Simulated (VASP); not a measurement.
**TcN (space group P6_3/mmc): computed properties**

The numbers are results of PBEsol GGA, VASP's PBE PAW potentials (set 64) (plane waves; VASP), not measurements.

```json
{
 "space_group": "P6_3/mmc (194)",
 "cell": "a = 2.764 Å, b = 2.764 Å, c = 5.663 Å, α = 90.00°, β = 90.00°, γ = 120.00°",
 "volume_per_atom": "9.37 Å³/atom",
 "band gap (over mesh and band path)": "none (metal, semimetal or under 0.01 eV)",
 "hill_bulk_modulus": "392 GPa",
 "hill_shear_modulus": "196 GPa",
 "Poisson's ratio": "0.286",
 "density": "9.92 g/cm³",
 "optical Γ-point spectrum": "174i, 99 (×2), 279, 448 (×2), 509 (×2), 643 cm⁻¹",
 "C11": "600 GPa",
 "C12": "200 GPa",
 "C13": "321 GPa",
 "C33": "692 GPa",
 "C44": "221 GPa",
 "C66": "200 GPa"
}
```

```
TcN
1.0
    2.76407     0.00000     0.00000
   -1.38204     2.39376     0.00000
    0.00000     0.00000     5.66276
Tc N
2 2
Direct
  0.00000   0.00000   0.00000
  0.00000   0.00000   0.50000
  0.66667   0.33333   0.75000
  0.33333   0.66667   0.25000
```

Finite-difference elastic constants of metals are sensitive to mesh and smearing; shear constants can be off by tens of GPa.

The structure comes from a computed database's TcN entry (P6_3/mmc); how it stands against other phases isn't given here. It was relaxed first. Symmetry was kept in the relaxation. The imaginary Γ-point mode (174i cm⁻¹) shows that this structure is a saddle point at this level, unstable to a distortion that wasn't followed; the elastic constants are those of the undistorted structure.
